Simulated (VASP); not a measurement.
# BN: G0W0 gap of a sheet against vacuum, part 2 of 5

How does the G0W0 gap of a single sheet of BN depend on the vacuum between its repeats?

VASP 6.6.1, plane waves and PAW; the level of theory is named at each step.

So far. Step 2 (Relaxation): At PBE, with these data sets, the largest force is down to 0.0075 eV/Å. The lattice constant was typed and isn't relaxed: the sheet is compressed, by 24.4 N/m.

### 3. Ground state

This step: PBE; plane waves and PAW (B_GW, N_GW) (VASP 6.6.1).

The orbitals come from a self-consistent PBE run with a tight EDIFF and a narrow smearing. KPOINTS_OPT adds the bands along a path, which shows whether the mesh holds the band edges.

File INCAR:

```
SYSTEM = BN
PREC = Accurate
ENCUT = 450
EDIFF = 1E-08
NELM = 100
ISMEAR = 0
SIGMA = 0.01
LREAL = .FALSE.
ALGO = Normal
GGA = PE
NBANDS = 10
LORBIT = 11
LWAVE = .TRUE.
LCHARG = .FALSE.
KPAR = 8
```

File POSCAR:

```
BN
1.0
    2.3793424431      0.0000000000      0.0000000000
   -1.1896712215      2.0605710000      0.0000000000
    0.0000000000      0.0000000000      8.0000000000
B N
1 1
Direct
    0.3333333333      0.6666666667      0.4999598677
    0.6666666667      0.3333333333      0.5000401323
```

File KPOINTS:

```
Automatic mesh
0
Gamma
9 9 1
0 0 0
```

File KPOINTS_OPT:

```
Line mode
12
Line-mode
Reciprocal
  0.00000000   0.00000000   0.00000000 GAMMA
  0.50000000   0.00000000   0.00000000 M

  0.50000000   0.00000000   0.00000000 M
  0.33333333   0.33333333   0.00000000 K

  0.33333333   0.33333333   0.00000000 K
  0.00000000   0.00000000   0.00000000 GAMMA

  0.00000000   0.00000000   0.00000000 GAMMA
  0.00000000   0.00000000   0.50000000 A

  0.00000000   0.00000000   0.50000000 A
  0.50000000   0.00000000   0.50000000 L

  0.50000000   0.00000000   0.50000000 L
  0.33333333   0.33333333   0.50000000 H

  0.33333333   0.33333333   0.50000000 H
  0.00000000   0.00000000   0.50000000 A

  0.50000000   0.00000000   0.50000000 L
  0.50000000   0.00000000   0.00000000 M

  0.33333333   0.33333333   0.00000000 K
  0.33333333   0.33333333   0.50000000 H
```

PAW data sets: B_GW and N_GW (PBE family, release 64).

On the command line:

```sh
mpirun -np 8 vasp_std
```

Output:

```text
[banner, memory and clock lines left out]
running    8 mpi-ranks, on    1 nodes
 distrk:  each k-point on    1 cores,    8 groups
 distr:  one band on    1 cores,    1 groups

 POSCAR found type information on POSCAR B N
 POSCAR found :  2 types and       2 ions
 [... a notice as in an earlier step ...]

 LDA part: xc-table for (Slater+PW92), standard interpolation
 POSCAR, INCAR and KPOINTS ok, starting setup
 FFT: planning ... GRIDC
 FFT: planning ... GRID_SOFT
 FFT: planning ... GRID
 WAVECAR not read
 entering main loop
       N       E                     dE             d eps       ncg     rms          rms(c)
DAV:   1     0.375057017121E+02    0.37506E+02   -0.38087E+03   256   0.588E+02
DAV:   2    -0.176508109266E+02   -0.55157E+02   -0.51171E+02   304   0.192E+02
DAV:   3    -0.197812107146E+02   -0.21304E+01   -0.21244E+01   364   0.402E+01
DAV:   4    -0.197875117658E+02   -0.63011E-02   -0.62998E-02   308   0.222E+00
DAV:   5    -0.197875643996E+02   -0.52634E-04   -0.52632E-04   364   0.211E-01    0.836E+00
DAV:   6    -0.176978404904E+02    0.20897E+01   -0.55059E+00   354   0.198E+01    0.308E+00
DAV:   7    -0.173431113824E+02    0.35473E+00   -0.49926E-01   362   0.551E+00    0.153E+00
DAV:   8    -0.172269620428E+02    0.11615E+00   -0.22577E-01   356   0.389E+00    0.287E-01
DAV:   9    -0.172147358109E+02    0.12226E-01   -0.24889E-02   342   0.105E+00    0.210E-01
DAV:  10    -0.172151033334E+02   -0.36752E-03   -0.53201E-03   274   0.714E-01    0.935E-02
DAV:  11    -0.172176688585E+02   -0.25655E-02   -0.15925E-03   288   0.238E-01    0.357E-02
DAV:  12    -0.172183421338E+02   -0.67328E-03   -0.21800E-04   290   0.148E-01    0.241E-02
DAV:  13    -0.172184532771E+02   -0.11114E-03   -0.21882E-05   296   0.539E-02    0.326E-03
DAV:  14    -0.172184607115E+02   -0.74343E-05   -0.15662E-06   314   0.942E-03    0.127E-03
DAV:  15    -0.172184623396E+02   -0.16281E-05   -0.29384E-07   292   0.353E-03    0.175E-04
DAV:  16    -0.172184623787E+02   -0.39100E-07   -0.96512E-09   336   0.921E-04    0.154E-04
DAV:  17    -0.172184623872E+02   -0.85318E-08   -0.18032E-09   296   0.456E-04
   1 F= -.17218462E+02 E0= -.17218462E+02  d E =-.219107E-17
 Start KPOINTS_OPT (optional k-point list driver)
k-point batch [1-12\108]
       N       E                     dE             ncg
DAV:   1    -0.265827754845E+03   -0.22862E+04      240
DAV:   2    -0.855520578400E+03   -0.58969E+03      350
DAV:   3    -0.891383916834E+03   -0.35863E+02      302
DAV:   4    -0.891651501566E+03   -0.26758E+00      360
DAV:   5    -0.891654080385E+03   -0.25788E-02      308
DAV:   6    -0.891654103254E+03   -0.22869E-04      376
DAV:   7    -0.891654103281E+03   -0.27019E-07      326
DAV:   8    -0.891654103281E+03    0.60061E-09      370
[...]
k-point batch [97-108\108]
       N       E                     dE             ncg
DAV:   1    -0.239152085529E+03   -0.52355E+04      240
DAV:   2    -0.897365316443E+03   -0.65821E+03      320
DAV:   3    -0.923617994209E+03   -0.26253E+02      408
DAV:   4    -0.923679986207E+03   -0.61992E-01      374
DAV:   5    -0.923680033426E+03   -0.47219E-04      398
DAV:   6    -0.923680033533E+03   -0.10712E-06      408
DAV:   7    -0.923680033532E+03    0.43201E-09      390
 writing wavefunctions
```

Run time: 2.2 s. Hardware: 8 MPI ranks of Intel Xeon 6975P-C (Granite Rapids), shared host; peak memory 1 GiB; 13 s of CPU time.

From OUTCAR (step 3):

```text
The static configuration has the point symmetry C_3v.

 Found     12 irreducible k-points:

   k-points           NKPTS =     12   k-points in BZ     NKDIM =     12   number of bands    NBANDS=     10

   dimension x,y,z NGX =    16 NGY =   16 NGZ =   56
   dimension x,y,z NGXF=    32 NGYF=   32 NGZF=  112

   ENCUT  =  450.0 eV  33.07 Ry    5.75 a.u.   4.12  4.12 13.84*2*pi/ulx,y,z

   NELECT =       8.0000    total number of electrons

 E-fermi :  -1.9423

 k-point     1 :       0.0000    0.0000    0.0000
  band No.  band energies     occupation
      1     -20.6191      2.00000
      2      -8.0942      2.00000
      3      -3.1253      2.00000
      4      -3.1253      2.00000
      5       2.1871      0.00000
      6       4.8711      0.00000
      7       6.6182      0.00000
      8      10.9407      0.00000
      9      10.9407      0.00000
    ...

 k-point     2 :       0.1111   -0.0000    0.0000
  band No.  band energies     occupation
      1     -20.3547      2.00000
      2      -7.7315      2.00000
      3      -4.1567      2.00000
      4      -3.6427      2.00000
      5       2.6261      0.00000
      6       5.2484      0.00000
      7       7.0500      0.00000
      8      10.8402      0.00000
      9      11.5945      0.00000
    ...

  Total        7.0115923      7.0115923     -0.3054402      0.0000000      0.0000000     -0.0000000
  in kB      286.4129914    286.4129913    -12.4767744      0.0000000      0.0000000     -0.0000000
  external PRESSURE =     186.7830694 kB  Pullay stress =       0.0000000 kB

  energy-cutoff  :      450.00
  volume of cell :       39.22
      direct lattice vectors                 reciprocal lattice vectors
     2.379342443  0.000000000  0.000000000     0.420284185  0.242651187  0.000000000
    -1.189671222  2.060571000  0.000000000     0.000000000  0.485302375  0.000000000
     0.000000000  0.000000000  8.000000000     0.000000000  0.000000000  0.125000000

 POSITION                                       TOTAL-FORCE (eV/Angst)
 -----------------------------------------------------------------------------------
     -0.00000      1.37371      3.99968         0.000000     -0.000000      0.008101
      1.18967      0.68686      4.00032        -0.000000      0.000000     -0.008101
 -----------------------------------------------------------------------------------
    total drift:                               -0.000002      0.000001     -0.000023

  FREE ENERGIE OF THE ION-ELECTRON SYSTEM (eV)
  ---------------------------------------------------
  free  energy   TOTEN  =       -17.2184623872 eV

  energy  without entropy=      -17.2184623872  energy(sigma->0) =      -17.21846239

 total charge
# of ion       s       p       d       tot
------------------------------------------
    1        0.772   1.522   0.000   2.294
    2        1.211   2.859   0.000   4.070
--------------------------------------------------
tot          1.983   4.381   0.000   6.364

[... 2 parts as in an earlier step ...]

[... 7 further parts left out ...]
```

Within 0.02 Å the cell has space group P-6m2; at a tight tolerance a small distortion makes it P3m1.

Numbers from this step:

- free energy (TOTEN): -17.22 eV
- Fermi energy: -1.942 eV
- least gap on mesh and path: 4.185 eV
- least direct gap on mesh and path: 5.096 eV

The highest empty bands on the path are converged less tightly, to about 0.1 eV. The electronic bands at the labelled points (eV, zero at the valence-band top; v1 is the highest filled band, c1 the lowest empty one):

```tsv
point	v3	v2	v1	c1	c2	c3	c4
Γ	-6.10	-1.13	-1.13	4.19	6.87	8.62	12.94
0.45 of the way	-4.67	-4.61	-2.79	5.98	8.28	10.30	11.71
M	-9.52	-4.37	-1.07	5.10	11.24	12.87	13.40
0.55 of the way	-9.19	-5.97	-0.57	5.22	12.99	13.67	13.97
K	-8.83	-7.33	0.00	5.10	12.89	14.52	15.41
0.45 of the way	-6.22	-4.47	-3.34	7.63	8.38	11.11	11.92
Γ	-6.10	-1.13	-1.13	4.19	6.87	8.62	12.94
0.45 of the way	-6.10	-1.13	-1.13	4.37	6.16	9.51	12.94
A	-6.09	-1.13	-1.13	5.03	5.10	10.77	12.66
0.45 of the way	-4.67	-4.61	-2.79	6.80	6.81	10.64	12.41
L	-9.52	-4.37	-1.07	5.10	11.30	13.51	13.54
0.55 of the way	-9.19	-5.97	-0.57	5.22	13.25	13.58	14.28
H	-8.83	-7.33	0.00	5.10	12.82	14.71	15.82
0.45 of the way	-6.22	-4.47	-3.34	7.95	8.41	9.54	14.22
A	-6.09	-1.13	-1.13	5.03	5.10	10.77	12.66
jump to L	-9.52	-4.37	-1.07	5.10	11.30	13.51	13.54
0.55 of the way	-9.52	-4.37	-1.07	5.10	11.27	13.04	13.47
M	-9.52	-4.37	-1.07	5.10	11.24	12.87	13.40
jump to K	-8.83	-7.33	0.00	5.10	12.89	14.52	15.41
0.45 of the way	-8.83	-7.33	0.00	5.10	12.86	14.59	15.57
H	-8.83	-7.33	0.00	5.10	12.82	14.71	15.82
```

The electronic bands as a text plot (rows in eV, shown from -8.0 to 10.2 only):

```
    9.8 |   +   +            ++   +     + +          ++
    9.0 |+++   +          +    ++        ++
    8.3 |    ++            +++   +       +            +
    7.5 |  ++ +           ++  ++        ++           + +
    6.8 |++  + +            +   ++        +         +   +
    6.0 |       +        +   +    +   ++   +       +     +
    5.3 |   +    ++++++++     +    +++      +++++++       +++++++
    4.5 |+++                   +++++
    3.7 |
    3.0 |
    2.2 |
    1.5 |
    0.7 |
    0.0 |            ****                       ***            **
   -0.8 |         ***    *       ***        ****   *        ***
   -1.6 |***    **             **   ***    *        *     **
   -2.3 |  **  *          *   **      **  *          *   **
   -3.1 |    **            * **         **            * **
   -3.8 |   *****           **         *****           **
   -4.6 |        ***       * *              **        * *   ***
   -5.3 |  **       *     * * *       **      *      * * *
   -6.1 |**  *       *     *   *******  *      *    * *   **
   -6.9 |     *         ***              *      * ** *
   -7.6 |      *      **                  *      *  *          **
         Γ       M     K         Γ A        L     H        A|M|KH
```

The cell has a gap of 4.18 eV on mesh and path; the in-plane stress times the cell height is +22.9 N/m (compression positive), so the typed lattice constant isn't this level's equilibrium.

### 4. Empty bands, box 8 Å

ALGO = Exact makes the empty bands from the converged ground state in one step. LOPTICS writes the k-derivatives of the orbitals (WAVEDER), which give the long-wavelength limit of the screening.

File INCAR:

```
SYSTEM = BN
PREC = Accurate
ENCUT = 450
ISMEAR = 0
SIGMA = 0.01
LREAL = .FALSE.
GGA = PE
NBANDS = 80
ALGO = Exact
NELM = 1
LWAVE = .TRUE.
LCHARG = .FALSE.
LOPTICS = .TRUE.
NEDOS = 1000
CSHIFT = 0.1
```

POSCAR is that of step 3.

KPOINTS is that of step 3.

On the command line:

```sh
mpirun -np 8 vasp_std
```

Output:

```text
[banner, memory and clock lines left out]
running    8 mpi-ranks, on    1 nodes
 distrk:  each k-point on    8 cores,    1 groups
 distr:  one band on    1 cores,    8 groups

 POSCAR found type information on POSCAR B N
 POSCAR found :  2 types and       2 ions
 [... a notice as in an earlier step ...]

 LDA part: xc-table for (Slater+PW92), standard interpolation
 found WAVECAR, reading the header
  number of bands has changed, file:    10 present:    80
  trying to continue reading WAVECAR, but it might fail
 POSCAR, INCAR and KPOINTS ok, starting setup
 FFT: planning ... GRIDC
 FFT: planning ... GRID_SOFT
 FFT: planning ... GRID
 reading WAVECAR
 random initialization beyond band           10
 the WAVECAR file was read successfully
 initial charge from wavefunction
 entering main loop
       N       E                     dE             d eps       ncg     rms          rms(c)
DIA:   1    -0.172184623877E+02   -0.17218E+02    0.00000E+00     0   0.000E+00
   1 F= -.17218462E+02 E0= -.17218462E+02  d E =-.758410E-64
 writing wavefunctions
 optical routines
 imaginary and real dielectric function
 recalculating local potential from charge density
 direction            1
 direction            2
 direction            3
```

The job ended after 2.6 s (8 MPI ranks; peak memory 1.1 GiB; 17 s of CPU time).

OUTCAR, selected parts (step 4):

```text
The static configuration has the point symmetry C_3v.

 Found     12 irreducible k-points:

   k-points           NKPTS =     12   k-points in BZ     NKDIM =     12   number of bands    NBANDS=     80

   NELECT =       8.0000    total number of electrons

 E-fermi :  -1.8809

 k-point     1 :       0.0000    0.0000    0.0000
  band No.  band energies     occupation
      1     -20.6191      2.00000
      2      -8.0942      2.00000
      3      -3.1253      2.00000
      4      -3.1253      2.00000
      5       2.1875      0.00000
      6       4.8711      0.00000
      7       6.6191      0.00000
      8      10.9407      0.00000
      9      10.9407      0.00000
    ...

 k-point     2 :       0.1111   -0.0000    0.0000
  band No.  band energies     occupation
      1     -20.3547      2.00000
      2      -7.7315      2.00000
      3      -4.1567      2.00000
      4      -3.6427      2.00000
      5       2.6265      0.00000
      6       5.2484      0.00000
      7       7.0509      0.00000
      8      10.8402      0.00000
      9      11.5945      0.00000
    ...

  Total        7.0115688      7.0115688     -0.3054912      0.0000000      0.0000000     -0.0000000
  in kB      286.4120330    286.4120330    -12.4788547      0.0000000      0.0000000     -0.0000000
  external PRESSURE =     186.7817371 kB  Pullay stress =       0.0000000 kB

 POSITION                                       TOTAL-FORCE (eV/Angst)
 -----------------------------------------------------------------------------------
     -0.00000      1.37371      3.99968        -0.000000     -0.000000      0.008093
      1.18967      0.68686      4.00032         0.000000      0.000000     -0.008093
 -----------------------------------------------------------------------------------
    total drift:                               -0.000002      0.000001     -0.000006

  FREE ENERGIE OF THE ION-ELECTRON SYSTEM (eV)
  ---------------------------------------------------
  free  energy   TOTEN  =       -17.2184623877 eV

  energy  without entropy=      -17.2184623877  energy(sigma->0) =      -17.21846239

 plasma frequency squared (from intraband transitions) (eV^2)
  --------------------------------------------------------------------------------------
       0.000       0.000       0.000
       0.000       0.000       0.000
       0.000       0.000       0.000

[... 8 parts as in an earlier step ...]

[... 4 further parts left out ...]
```

The gap is read on the k-mesh alone, so it is an upper bound where the band edges lie off the mesh.

A gap read on the k-mesh alone can miss the band edges.

This step gave:

```yaml
gap_on_the_k_mesh: 4.186 eV
least_direct_gap_on_the_k_mesh: 5.098 eV
```

WAVECAR now holds 80 bands for 8 electrons.

(Continued in part 3 of 5.)

[Lines on the potential files, build, host, timing and source positions are cut from VASP's logs without a mark.]

[Logs are printed without paths, hosts, clocks, repeated set-up lines and the standing remarks that a program may print on its own settings, such as how far it seeks lower states.]

[Hosts, paths, dates, database ids (printed as entryN), source tags and the programs' standing remarks are cut or masked in the printed files.]

[Pressures printed for these runs are not shown converged in the cutoff: they can be off by several GPa and have the wrong sign.]

[In band tables of VASP the shares of atoms and orbitals are scaled to a sum of 1 inside the atoms' spheres.]
